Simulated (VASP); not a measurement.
# The low-index faces of Al, part 3 of 4

Aim: compare the low-index faces of Al at one level of theory.

VASP 6.6.1; PBEsol; plane waves and PAW (Al).

So far. Step 4 (Relaxing the slab, 7 atoms, face Al(111)): The run ended after 3 ionic steps, 0.003 eV below its first step, once the forces on the free atoms met EDIFFG = -0.03. Step 5 (Potential and states of the slab, 7 atoms, face Al(111)): The vacuum level lies 4.12 eV above the Fermi level at the upper face; both faces agree, as the slab has next to no dipole.

## Step 6: Surface relaxation, 7 atoms, face Al(100)

The input, INCAR:

```
SYSTEM = Al
PREC = Normal
ENCUT = 320
EDIFF = 1E-05
NELM = 120
ISMEAR = 1
SIGMA = 0.15
LREAL = .FALSE.
ALGO = Fast
GGA = PS
NBANDS = 17
LORBIT = 11
LWAVE = .FALSE.
LCHARG = .FALSE.
KPAR = 4
IBRION = 2
NSW = 40
ISIF = 2
EDIFFG = -0.03
POTIM = 0.4
MAXMIX = 40
```

The input, POSCAR:

```
Al
1.0
    2.8392331813      0.0000000000      0.0000000000
    0.0000000000      2.8392331813      0.0000000000
    0.0000000000      0.0000000000     27.0458462154
Al
7
Direct
    0.0000000000      0.0000000000      0.2773069100
    0.5000000000      0.5000000000      0.3515379400
    0.0000000000      0.0000000000      0.4257689700
    0.5000000000      0.5000000000      0.5000000000
    0.0000000000      0.0000000000      0.5742310300
    0.5000000000      0.5000000000      0.6484620600
    0.0000000000      0.0000000000      0.7226930900
```

The input, KPOINTS:

```
Automatic mesh
0
Gamma
11 11 1
0 0 0
```

Potentials, in the order of the species: Al (PBE family, release 64).

Command:

```sh
mpirun -np 4 vasp_std
```

What it wrote:

```text
[... set-up lines as in an earlier step ...]
 entering main loop
       N       E                     dE             d eps       ncg     rms          rms(c)
DAV:   1     0.364884686130E+02    0.36488E+02   -0.53061E+03   714   0.609E+02
DAV:   2    -0.255979567304E+02   -0.62086E+02   -0.59988E+02   973   0.120E+02
DAV:   3    -0.283739808698E+02   -0.27760E+01   -0.26754E+01  1025   0.252E+01
DAV:   4    -0.284622971924E+02   -0.88316E-01   -0.87885E-01  1186   0.524E+00
DAV:   5    -0.284643038750E+02   -0.20067E-02   -0.19993E-02  1121   0.679E-01    0.413E+00
RMM:   6    -0.283572324164E+02    0.10707E+00   -0.35101E+00   744   0.319E+00    0.291E+00
RMM:   7    -0.276175846153E+02    0.73965E+00   -0.67734E-01   761   0.173E+00    0.175E+00
RMM:   8    -0.274950704221E+02    0.12251E+00   -0.14748E-01   753   0.139E+00    0.407E-01
RMM:   9    -0.274912202398E+02    0.38502E-02   -0.19390E-02   773   0.659E-01    0.209E-01
RMM:  10    -0.274911783360E+02    0.41904E-04   -0.61499E-03   792   0.394E-01    0.113E-01
RMM:  11    -0.274913312704E+02   -0.15293E-03   -0.24215E-03   791   0.235E-01    0.382E-02
RMM:  12    -0.274915166549E+02   -0.18538E-03   -0.75668E-04   830   0.132E-01    0.389E-02
RMM:  13    -0.274916842723E+02   -0.16762E-03   -0.25724E-04   679   0.716E-02    0.250E-02
RMM:  14    -0.274918721507E+02   -0.18788E-03   -0.13307E-04   688   0.501E-02    0.111E-02
RMM:  15    -0.274920484777E+02   -0.17633E-03   -0.69174E-05   584   0.351E-02    0.643E-03
RMM:  16    -0.274920818717E+02   -0.33394E-04   -0.18576E-05   514   0.220E-02    0.511E-03
RMM:  17    -0.274922138384E+02   -0.13197E-03   -0.14350E-05   512   0.173E-02    0.450E-03
RMM:  18    -0.274922339937E+02   -0.20155E-04   -0.31271E-06   438   0.112E-02    0.365E-03
RMM:  19    -0.274922807454E+02   -0.46752E-04   -0.59422E-06   466   0.104E-02    0.933E-04
RMM:  20    -0.274922880681E+02   -0.73227E-05   -0.11567E-06   357   0.684E-03
   1 F= -.27492288E+02 E0= -.27490348E+02  d E =-.274923E+02
 curvature:   0.00 expect dE= 0.000E+00 dE for cont linesearch  0.000E+00
 trial: gam= 0.00000 g(F)=  0.393E-03 g(S)=  0.000E+00 ort = 0.000E+00 (trialstep = 0.100E+01)
 search vector abs. value=  0.393E-03
 bond charge predicted
       N       E                     dE             d eps       ncg     rms          rms(c)
DAV:   1    -0.274926493480E+02   -0.36860E-03   -0.19887E-03   925   0.258E-01    0.194E-02
RMM:   2    -0.274926404033E+02    0.89446E-05   -0.12802E-04   724   0.646E-02    0.753E-03
RMM:   3    -0.274926373319E+02    0.30714E-05   -0.34823E-05   620   0.296E-02
   2 F= -.27492637E+02 E0= -.27490742E+02  d E =-.349264E-03
 ZBRENT: can't locate minimum, use default step
 trial-energy change:   -0.000349  1 .order   -0.000352   -0.000393   -0.000310
 step:   4.0000(harm=  4.6933)  dis= 0.01043  next Energy=   -27.493211 (dE=-0.923E-03)
 bond charge predicted
       N       E                     dE             d eps       ncg     rms          rms(c)
DAV:   1    -0.274932549698E+02   -0.61457E-03   -0.17694E-02   812   0.775E-01    0.545E-02
RMM:   2    -0.274931733403E+02    0.81629E-04   -0.10856E-03   756   0.198E-01    0.574E-03
RMM:   3    -0.274931936176E+02   -0.20277E-04   -0.17161E-04   820   0.761E-02    0.138E-02
RMM:   4    -0.274931957450E+02   -0.21274E-05   -0.20816E-05   520   0.317E-02
   3 F= -.27493196E+02 E0= -.27491423E+02  d E =-.907677E-03
 curvature:  -2.26 expect dE=-0.535E-04 dE for cont linesearch -0.165E-04
 trial: gam=-0.07620 g(F)=  0.236E-04 g(S)=  0.000E+00 ort = 0.536E-04 (trialstep = 0.160E+01)
 search vector abs. value=  0.177E-04
 reached required accuracy - stopping structural energy minimisation
```

Wall time 9.6 s (4 MPI ranks of Intel Xeon Platinum 8259CL at 2.50GHz (Skylake/Cascade Lake), shared host); peak memory 0.65 GiB; 36 s of CPU time.

Parts of OUTCAR (step 6):

```text
   k-points           NKPTS =     21   k-points in BZ     NKDIM =     21   number of bands    NBANDS=     17

   ENCUT  =  320.0 eV  23.52 Ry    4.85 a.u.   4.14  4.14 39.45*2*pi/ulx,y,z

   NELECT =      21.0000    total number of electrons

 E-fermi :   2.2703

 k-point     1 :       0.0000    0.0000    0.0000
  band No.  band energies     occupation
    ...
      4      -6.3872      2.00000
      5      -4.9743      2.00000
      6      -3.3183      2.00000
      7      -1.3598      2.00000
      8      -0.0780      2.00000
      9       2.5312     -0.03370
     10       4.4526     -0.00000
     11       5.8002      0.00000
     12       6.7004      0.00000
     13       6.8866      0.00000
    ...

  Total       -1.1705357     -1.1705357     -0.1512581      0.0000000      0.0000000     -0.0000000
  in kB       -8.6018635     -8.6018635     -1.1115436      0.0000000      0.0000000     -0.0000000
  external PRESSURE =      -6.1050902 kB  Pullay stress =       0.0000000 kB

 POSITION                                       TOTAL-FORCE (eV/Angst)
 -----------------------------------------------------------------------------------
      0.00000      0.00000      7.49645        -0.000000      0.000000     -0.007284
      1.41962      1.41962      9.50776        -0.000000      0.000000      0.013953
      0.00000      0.00000     11.52572        -0.000000      0.000000      0.007631
      1.41962      1.41962     13.52292         0.000000      0.000000     -0.000000
      0.00000      0.00000     15.52013         0.000000      0.000000     -0.007631
      1.41962      1.41962     17.53808         0.000000      0.000000     -0.013953
      0.00000      0.00000     19.54940         0.000000      0.000000      0.007284
 -----------------------------------------------------------------------------------
    total drift:                                0.000000      0.000000      0.000000

  FREE ENERGIE OF THE ION-ELECTRON SYSTEM (eV)
  ---------------------------------------------------
  free  energy   TOTEN  =       -27.4931957450 eV

  energy  without entropy=      -27.4878761877  energy(sigma->0) =      -27.49142256

[... 1 part as in an earlier step ...]

[... 15 further parts left out ...]
```

The run keeps the 16 symmetry operations of its start, so it cannot find a distortion of lower symmetry.

Step by step:

```
step  energy less that of the first step (eV)  largest force (eV/Å)
   1                                   0.0000                0.0676
   2                                  -0.0003                0.0530
   3                                  -0.0009                0.0140
```

The atoms that moved most (Å):

```
atom     dx     dy      dz  length
 Al3  0.000  0.000   0.010   0.010
 Al5  0.000  0.000  -0.010   0.010
```

The relaxed structure:

```xyz
7
Lattice="2.8392 0.0000 0.0000 0.0000 2.8392 0.0000 0.0000 0.0000 27.0458" Properties=species:S:1:pos:R:3
Al    0.0000    0.0000    7.4964
Al    1.4196    1.4196    9.5078
Al    0.0000    0.0000   11.5257
Al    1.4196    1.4196   13.5229
Al    0.0000    0.0000   15.5201
Al    1.4196    1.4196   17.5381
Al    0.0000    0.0000   19.5494
```

Numbers from this step:

| Property | Result |
| --- | --- |
| electronic cycles | 27 |
| free energy (TOTEN) | -27.49 eV |
| energy at zero smearing | -27.49 eV |
| Fermi energy | 2.270 eV |

The run ended after 3 ionic steps, 0.001 eV below its first step, once the forces on the free atoms met EDIFFG = -0.03.

## Step 7: Potential and states of the slab, 7 atoms, face Al(100)

The input, INCAR:

```
SYSTEM = Al
PREC = Normal
ENCUT = 320
EDIFF = 1E-06
NELM = 120
ISMEAR = 1
SIGMA = 0.15
LREAL = .FALSE.
ALGO = Fast
GGA = PS
NBANDS = 17
LORBIT = 11
LWAVE = .FALSE.
LCHARG = .TRUE.
KPAR = 4
IDIPOL = 3
LDIPOL = .TRUE.
DIPOL = 0.5 0.5 0.5
LVHAR = .TRUE.
LVACPOTAV = .TRUE.
NEDOS = 1500
```

The input, POSCAR:

```
Al
1.0
    2.8392331813      0.0000000000      0.0000000000
    0.0000000000      2.8392331813      0.0000000000
    0.0000000000      0.0000000000     27.0458462154
Al
7
Direct
    0.0000000000      0.0000000000      0.2771756159
    0.5000000000      0.5000000000      0.3515424789
    0.0000000000      0.0000000000      0.4261547499
    0.5000000000      0.5000000000      0.5000000000
    0.0000000000      0.0000000000      0.5738452501
    0.5000000000      0.5000000000      0.6484575211
    0.0000000000      0.0000000000      0.7228243841
```

KPOINTS is that of step 6.

Command:

```sh
mpirun -np 4 vasp_std
```

What it wrote:

```text
[... set-up lines as in an earlier step ...]
 entering main loop
       N       E                     dE             d eps       ncg     rms          rms(c)
DAV:   1     0.364593317117E+02    0.36459E+02   -0.53058E+03   714   0.609E+02
DAV:   2    -0.255978685770E+02   -0.62057E+02   -0.59963E+02   973   0.120E+02
DAV:   3    -0.283740334485E+02   -0.27762E+01   -0.26764E+01  1025   0.252E+01
DAV:   4    -0.284623521335E+02   -0.88319E-01   -0.87897E-01  1186   0.523E+00
DAV:   5    -0.284643588158E+02   -0.20067E-02   -0.19995E-02  1129   0.679E-01    0.413E+00
RMM:   6    -0.283679849493E+02    0.96374E-01   -0.35287E+00   854   0.319E+00    0.291E+00
RMM:   7    -0.276159128699E+02    0.75207E+00   -0.72234E-01   846   0.182E+00    0.174E+00
RMM:   8    -0.274958087381E+02    0.12010E+00   -0.16190E-01   828   0.143E+00    0.396E-01
RMM:   9    -0.274920740813E+02    0.37347E-02   -0.20839E-02   911   0.682E-01    0.205E-01
RMM:  10    -0.274921017791E+02   -0.27698E-04   -0.65824E-03   951   0.401E-01    0.118E-01
RMM:  11    -0.274923598130E+02   -0.25803E-03   -0.23126E-03   916   0.233E-01    0.510E-02
RMM:  12    -0.274924457266E+02   -0.85914E-04   -0.70232E-04   987   0.128E-01    0.391E-02
RMM:  13    -0.274926355922E+02   -0.18987E-03   -0.35220E-04   938   0.788E-02    0.208E-02
RMM:  14    -0.274927821145E+02   -0.14652E-03   -0.94932E-05   915   0.459E-02    0.913E-03
RMM:  15    -0.274929613583E+02   -0.17924E-03   -0.57372E-05   885   0.328E-02    0.537E-03
RMM:  16    -0.274929808715E+02   -0.19513E-04   -0.24463E-05   831   0.200E-02    0.504E-03
RMM:  17    -0.274931106982E+02   -0.12983E-03   -0.12665E-05   784   0.144E-02    0.355E-03
RMM:  18    -0.274931444638E+02   -0.33766E-04   -0.32580E-06   665   0.898E-03    0.360E-03
RMM:  19    -0.274931874928E+02   -0.43029E-04   -0.52826E-06   684   0.741E-03    0.171E-03
RMM:  20    -0.274931956853E+02   -0.81924E-05   -0.85259E-07   634   0.451E-03    0.121E-03
RMM:  21    -0.274931989417E+02   -0.32565E-05   -0.43623E-07   534   0.326E-03    0.978E-04
RMM:  22    -0.274931992507E+02   -0.30900E-06   -0.85821E-08   413   0.230E-03
 [... a notice as in an earlier step ...]

   1 F= -.27493199E+02 E0= -.27491429E+02  d E =-.531067E-02
```

The job ended after 8 s (4 MPI ranks; peak memory 0.61 GiB; 30 s of CPU time).

From OUTCAR (step 7):

```text
   NELECT =      21.0000    total number of electrons

 E-fermi :   2.2711

 k-point     1 :       0.0000    0.0000    0.0000
  band No.  band energies     occupation
    ...
      4      -6.3863      2.00000
      5      -4.9734      2.00000
      6      -3.3175      2.00000
      7      -1.3590      2.00000
      8      -0.0772      2.00000
      9       2.5320     -0.03373
     10       4.4538     -0.00000
     11       5.8076      0.00000
     12       6.7199      0.00000
     13       7.6572      0.00000
    ...

  Total       -1.1697927     -1.1697927     -0.1546613      0.0000000      0.0000000      0.0000000
  in kB       -8.5964035     -8.5964035     -1.1365524      0.0000000      0.0000000      0.0000000
  external PRESSURE =      -6.1097865 kB  Pullay stress =       0.0000000 kB

 POSITION                                       TOTAL-FORCE (eV/Angst)
 -----------------------------------------------------------------------------------
      0.00000      0.00000      7.49645         0.000000      0.000000     -0.007176
      1.41962      1.41962      9.50776         0.000000     -0.000000      0.013280
      0.00000      0.00000     11.52572        -0.000000     -0.000000      0.008848
      1.41962      1.41962     13.52292         0.000000     -0.000000     -0.000000
      0.00000      0.00000     15.52013         0.000000     -0.000000     -0.008848
      1.41962      1.41962     17.53808        -0.000000     -0.000000     -0.013280
      0.00000      0.00000     19.54940         0.000000      0.000000      0.007176
 -----------------------------------------------------------------------------------
    total drift:                                0.000000     -0.000000      0.000000

  FREE ENERGIE OF THE ION-ELECTRON SYSTEM (eV)
  ---------------------------------------------------
  free  energy   TOTEN  =       -27.4931992507 eV

  energy  without entropy=      -27.4878885829  energy(sigma->0) =      -27.49142903

 vacuum level on the upper side and lower side of the slab         6.505         6.505

[... 8 parts as in an earlier step ...]

[... 10 further parts left out ...]
```

Numbers from this step:

```yaml
electronic_cycles: 22
fermi_energy: 2.271 eV
vacuum_levels: 6.505, 6.505 eV
work_functions_of_the_upper_and_lower_face: 4.234, 4.234 eV
```

The planar average of the electrostatic potential oscillates, so the rows of the table below give means over windows of 2.03 Å about each position, cut where the curve ends. Its maxima inside the range that stand out by 2 % of the span (Å: eV): 8.5: -2.15, 10.5: -2.12, 12.5: -2.21, 14.5: -2.21, 16.6: -2.12, 18.6: -2.15. Its minima: 7.5: -15.3, 9.5: -15.5, 11.5: -15.6, 13.5: -15.6, 15.6: -15.6, 17.6: -15.5, 19.5: -15.3.

Zero at the Fermi level. Planar average of the electrostatic potential against height; means over each step:

height (Å), planar average of the electrostatic potential (eV) and a bar from the least value:
```
     1.01        4.2 ##############################
     3.04        4.2 ##############################
     5.08        4.0 #############################
     7.11       -6.7 ###
     9.14       -8.1 
    11.17       -8.1 
    13.20       -8.2 
    15.23       -8.2 
    17.26       -8.1 
    19.29       -7.9 #
    21.32        2.9 ###########################
    23.35        4.2 ##############################
    25.38        4.2 ##############################
```

Density of states in the PAW spheres, an atom over height of the layer and energy from the Fermi level.

Ten even steps from '_' (0.026 states/eV) to '@' (0.174 states/eV), each cell a mean:
```
==============
@@**++%%++**@@
==----------==
====--::--====
##++##++##++##
**==++++++==**
**==------==**
++++::==::++++
==--==--==--==
++++==--==++++
++==++++++==++
::----==----::
--::::::::::--
====------====
----======----
::--::::::--::
------==------
::::--::--::::
::::::..::::::
::::::::::::::
..::--==--::..
....______....
```
Columns: height of the layer (Å) from 7.5 to 19.5; rows upwards: energy from the Fermi level (eV) from -7.9 to 0.5.

Valence density in the ca plane at fractional y = 0.000, with atoms of Al within 0.2 Å of it. It is the smooth field of the valence electrons, not physical close to the nuclei.

Ten even steps from '0' (0.00 e/Å³) to '9' (0.22 e/Å³), each cell a mean:
```
87656796237976568962378765678623663100000000
98767899779987678997799776789977753100000000
98888899999988888999999888889999742100000000
88998889999889998999998899988999642100000000
88888889999988888999998888889999742100000000
98777899899987778998999877789998752100000000
97666797458976668974589766689745763100000000
87656785116875568850168755678501563100000000
```
Columns run along c (16.0 Å, from fractional 0.32 to 0.91 of the cell), rows up along a (2.8 Å). Atoms in or near the plane, at fractional coordinates: Al at (0.43, 0.00), Al at (0.57, 0.00), Al at (0.72, 0.00).

The map of layer states is cut here 0.5 eV above the Fermi level, so it leaves out the states above that.

The vacuum level lies 4.23 eV above the Fermi level at the upper face; both faces agree, as the slab has next to no dipole.

The program found no field-free point at its default tolerance, but its printed level agrees with the flat part of the planar average.

On this mesh the fine structure of the density of states is sampling noise, and high empty states may be cut by the number of bands.

(Continued in part 4 of 4.)

[Lines on the potential files, build, host, timing and source positions are cut from VASP's logs without a mark.]

[Logs are printed without paths, hosts, clocks, repeated set-up lines and the standing remarks that a program may print on its own settings, such as how far it seeks lower states.]

[Hosts, paths, dates, database ids (printed as entryN), source tags and the programs' standing remarks are cut or masked in the printed files.]

[Runs that stopped without an error message from VASP are left out.]

[In band tables of VASP the shares of atoms and orbitals are scaled to a sum of 1 inside the atoms' spheres.]
